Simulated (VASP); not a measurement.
# DyBPd3 (P1) in VASP: single point with PBE

Aim: the single point of DyBPd3 with PBE.

Everything below comes from runs of VASP 6.6.1. Logs are shortened: lines on timing, memory, paths and dates and some standing lists are left out, and cuts for length are marked.

### Step 1. The cell of the first run

The typed cell holds 5 atoms: a = 3.938 Å, b = 4.059 Å, c = 4.046 Å, α = 90.31°, β = 91.05°, γ = 87.79°.

### Step 2. Single point, PBE, collinear spin, ferromagnetic start

Input file INCAR:

```
PREC = Accurate ; ENCUT = 600
EDIFF = 1E-6 ; ISMEAR = -1
SIGMA = 0.1 ; LREAL = False
LASPH = True ; NELM = 200
ALGO = Normal ; ISIF = 2
LWAVE = False ; LCHARG = False
ISPIN = 2 ; MAGMOM = 5.1 0.01 0.01 0.02 0.01
LORBIT = 11 ; LMAXMIX = 6
GGA = PE ; NBANDS = 38
GGA_COMPAT = False
```

Input file KPOINTS:

```
Automatic mesh
0
Gamma
  5 5 5
  0 0.5 0.5
```

Input file POSCAR:

```
DyBPd3
1.0
    3.9371270000      0.0771110000     -0.0365150000
    0.0771110000      4.0578480000     -0.0104440000
   -0.0365150000     -0.0104440000      4.0462360000
Dy Pd B
1 3 1
Direct
    0.0166310000      0.9998110000      0.0049470000
    0.0107610000      0.5085950000      0.5098450000
    0.5044210000      0.9994330000      0.5051420000
    0.5110400000      0.5004800000      0.9986630000
    0.4975250000      0.4955770000      0.4990430000
```

Potentials or basis: VASP PAW PBE potentials, release 64 (Dy, Pd, B).

Run with:

```bash
> cat potpaw_PBE.64/Dy/POTCAR potpaw_PBE.64/Pd/POTCAR potpaw_PBE.64/B/POTCAR > POTCAR
> mpirun -np 1 vasp_std > vasp.out
```

OUTCAR:

```text
PREC = Accurate
   ENCUT = 600
   EDIFF = 1E-6
   ISMEAR = -1
   LREAL = False
   LASPH = True
   NELM = 200
   ISIF = 2
   ISPIN = 2
   LORBIT = 11
   GGA = PE

 ion  position               nearest neighbor table
   1  0.017  1.000  0.005-   4 2.76   3 2.76   4 2.79   3 2.81   2 2.82   3 2.83   2 2.86   4 2.87
                             3 2.88   2 2.88   4 2.89   2 2.90
   2  0.011  0.509  0.510-   5 1.92   5 2.02   3 2.76   4 2.77   3 2.78   4 2.82   1 2.82   4 2.83
                             3 2.84   1 2.86   4 2.88   1 2.88   1 2.90   3 2.93
   3  0.504  0.999  0.505-   5 2.01   5 2.05   2 2.76   1 2.76   2 2.78   1 2.81   1 2.83   2 2.84
                             4 2.84   4 2.85   4 2.87   1 2.88   4 2.90   2 2.93
   4  0.511  0.500  0.999-   5 2.02   5 2.03   1 2.76   2 2.77   1 2.79   2 2.82   2 2.83   3 2.84
                             3 2.85   1 2.87   3 2.87   2 2.88   1 2.89   3 2.90
   5  0.498  0.496  0.499-   2 1.92   3 2.01   4 2.02   2 2.02   4 2.03   3 2.05

  LATTYP: Found a triclinic cell.
 ALAT       =     8.9984835921
 B/A-ratio  =     0.9913362700
 C/A-ratio  =     1.3496190366
 COS(alpha) =     0.0003234770
 COS(beta)  =     0.6012052501
 COS(gamma) =     0.7965355319

  Lattice vectors:

 A1 = (  -7.9513650000,  -4.2120700000,   0.0834740000)
 A2 = (  -7.9107690000,  -0.1646660000,   4.1192660000)
 A3 = (  -4.0183190000,  -8.1719190000,  -8.0350690000)

Analysis of symmetry for initial positions (statically):
=====================================================================
 Subroutine PRICEL returns:
 Original cell was already a primitive cell.

 Routine SETGRP: Setting up the symmetry group for a
 triclinic supercell.

 Subroutine GETGRP returns: Found  1 space group operations
 (whereof  1 operations were pure point group operations)
 out of a pool of  2 trial point group operations.

The static configuration has the point symmetry C_1 .

Analysis of symmetry for dynamics (positions and initial velocities):
=====================================================================
 Subroutine PRICEL returns:
 Original cell was already a primitive cell.

 Routine SETGRP: Setting up the symmetry group for a
 triclinic supercell.

 Subroutine GETGRP returns: Found  1 space group operations
 (whereof  1 operations were pure point group operations)
 out of a pool of  2 trial point group operations.

The dynamic configuration has the point symmetry C_1 .

[... 146 lines left out ...]
   IVDW    =     0    specifies the selected vdW correction
   LEPSILON=     F    determine dielectric tensor
   LRPA    =     F    only Hartree local field effects (RPA)
 spin polarized calculation
  energy-cutoff  :      600.00
  volume of cell :       64.61
 maximum number of plane-waves:      2179
   NGX = 15   NGY = 17   NGZ = 17

 number of electron      53.0000000 magnetization       4.7586841

 Free energy of the ion-electron system (eV)
  ---------------------------------------------------
  ext. energy  EPLUGINS =         0.00000000
  ---------------------------------------------------
  free energy    TOTEN  =       -31.22691108 eV

  energy without entropy =      -31.02114938  energy(sigma->0) =      -31.12403023

 E-fermi :  10.7148     XC(G=0): -13.4013

 val. band max:       10.7140897110   @ k =   0.4000   0.3000   0.3000
 cond. band min:      10.7195489491   @ k =   0.2000   0.3000   0.3000
 fundamental gap:      0.0054592382
 Fermi energy:        10.7147786468

 spin component 1

 k-point     1 :       0.0000    0.1000    0.1000
  band No.  band energies     occupation
      1     -36.2712      1.00000
      2     -12.2404      1.00000
      3     -12.2284      1.00000
      4     -12.1878      1.00000
      5      -1.3420      1.00000
      6       3.5776      1.00000
[... 973 lines left out ...]
     37      17.5460      0.00000
     38      17.9810      0.00000

 [... further k-points ...]

 spin component 2

 k-point     1 :       0.0000    0.1000    0.1000
  band No.  band energies     occupation
      1     -34.2134      1.00000
      2     -10.8089      1.00000
      3     -10.7955      1.00000
      4     -10.7503      1.00000
      5      -1.3194      1.00000
      6       3.7015      1.00000
[... 973 lines left out ...]
     37      17.7117      0.00000
     38      18.1498      0.00000

 [... further k-points ...]

------------------------ aborting loop because EDIFF is reached ----------------------------------------

  FORCE on cell =-STRESS in cart. coord.  units (eV):
  Direction    XX          YY          ZZ          XY          YZ          ZX
  --------------------------------------------------------------------------------------
  -------------------------------------------------------------------------------------
  Total       22.9403387     20.0978583     20.3345204     -0.2396781     -0.0127642     -0.0360456
  in kB      568.8326575    498.3500154    504.2183302     -5.9431008     -0.3165033     -0.8937934
  external PRESSURE =     523.8003344 kB  Pullay stress =       0.0000000 kB

 VOLUME and BASIS-vectors are now :
 -----------------------------------------------------------------------------
  energy-cutoff  :      600.00
  volume of cell :       64.61
      direct lattice vectors                 reciprocal lattice vectors
     3.937127000  0.077111000 -0.036515000     0.254107927 -0.004822925  0.002280732
     0.077111000  4.057848000 -0.010444000    -0.004822925  0.246529217  0.000592808
    -0.036515000 -0.010444000  4.046236000     0.002280732  0.000592808  0.247165383

 POSITION                                       TOTAL-FORCE (eV/Angst)
 -----------------------------------------------------------------------------------
      0.14239      4.05831      0.00897        -0.410994      0.236859      0.121836
      0.06297      2.05931      2.05725        -1.389703     -0.217559     -0.159538
      2.04459      4.08917      2.01507         0.387713     -0.174011     -0.006336
      2.01416      2.05985      4.01694         0.261593      0.009140      0.293864
      1.97881      2.04413      1.99590         1.151391      0.145572     -0.249827
 -----------------------------------------------------------------------------------
    total drift:                               -0.000149     -0.000248      0.000288

  FREE ENERGIE OF THE ION-ELECTRON SYSTEM (eV)
  ---------------------------------------------------
  free  energy   TOTEN  =       -31.2269110765 eV

  energy  without entropy=      -31.0211493794  energy(sigma->0) =      -31.12403023

 total charge

# of ion       s       p       d       f       tot
--------------------------------------------------
    1        2.149   5.948   0.621   9.313  18.031
    2        0.656   0.785   8.701   0.000  10.142
    3        0.639   0.720   8.700   0.000  10.059
    4        0.639   0.724   8.702   0.000  10.065
    5        0.767   1.280   0.000   0.000   2.047
--------------------------------------------------
tot          4.849   9.458  26.724   9.313  50.344

 magnetization (x)

# of ion       s       p       d       f       tot
--------------------------------------------------
    1        0.008  -0.044   0.032   4.582   4.578
    2        0.002   0.009   0.007   0.000   0.018
    3        0.001   0.007   0.015   0.000   0.022
    4        0.001   0.006   0.017   0.000   0.024
    5        0.001   0.007   0.000   0.000   0.009
--------------------------------------------------
tot          0.013  -0.015   0.071   4.582   4.651
```

OSZICAR:

```text
N       E                     dE             d eps       ncg     rms          rms(c)
DAV:   1     0.397425061889E+03    0.39743E+03   -0.24040E+04 14432   0.785E+03
DAV:   2     0.135576575517E+02   -0.38387E+03   -0.35372E+03 15202   0.880E+02
[... 41 lines left out ...]
DAV:  44    -0.312269278606E+02    0.28118E-04   -0.24963E-05 12476   0.380E-01    0.400E-01
DAV:  45    -0.312269190437E+02    0.88169E-05   -0.17852E-05 14808   0.271E-01    0.310E-01
DAV:  46    -0.312269149529E+02    0.40909E-05   -0.13016E-05 13504   0.174E-01    0.141E-01
DAV:  47    -0.312269125501E+02    0.24028E-05   -0.30908E-06  7216   0.109E-01    0.722E-02
DAV:  48    -0.312269114184E+02    0.11316E-05   -0.20907E-06  6890   0.833E-02    0.392E-02
DAV:  49    -0.312269110765E+02    0.34192E-06   -0.17359E-06  6490   0.695E-02
   1 F= -.31226911E+02 E0= -.31124030E+02  d E =-.205762E+00  mag=     4.7587
```

It took 28 min on 1 thread of Intel Xeon 8259CL, shared host; peak memory 0.45 GiB.

Results:

| Item | Value |
| --- | --- |
| Free energy | -31.2269 eV |
| Pressure | 52.4 GPa |
| Largest force | 1.416 eV/Å |
| Net moment | 4.76 μB per cell |
| Site moments | Dy +4.58; Pd +0.02; B +0.01 μB |
| Valence electrons inside the program's atomic spheres | Dy 18.03; Pd 10.14, 10.06 (each value once); B 2.05 |

Forces in eV/Å, atoms in the order of the input:
```
Dy  -0.411  0.237  0.122
Pd  -1.390 -0.218 -0.160
Pd   0.388 -0.174 -0.006
Pd   0.262  0.009  0.294
B    1.151  0.146 -0.250
```

Stress tensor (GPa, compression positive):
```
56.88 -0.59 -0.09
-0.59 49.84 -0.03
-0.09 -0.03 50.42
```

Levels at points of the mesh, in eV from the Fermi level:
Spin up:
```csv
k point,band 25,band 26,band 27,band 28,band 29,band 30,band 31,band 32,band 33,band 34
"(0.00, 0.50, 0.50)",-2.74,-2.73,-2.27,-2.22,-0.40,-0.31,2.17,2.20,2.60,3.63
```
Spin down:
```
           k point  band 20  band 21  band 22  band 23  band 24  band 25  band 26  band 27  band 28  band 29
(0.00, 0.50, 0.50)    -3.49    -2.04    -0.62    -0.56     0.06     0.10     0.13     0.77     0.77     0.80
```

Caveat: the magnetic or orbital state may not be the lowest; the cell stands under pressure; spin-orbit coupling is left out, which moves the levels of the heavy elements; semilocal functionals describe open f shells poorly, which spoils levels, moments and volumes; forces of over 1 eV/Å act on the atoms, so gaps and moduli don't describe the material at rest. The state reached can hang on the start; a lower one may exist.
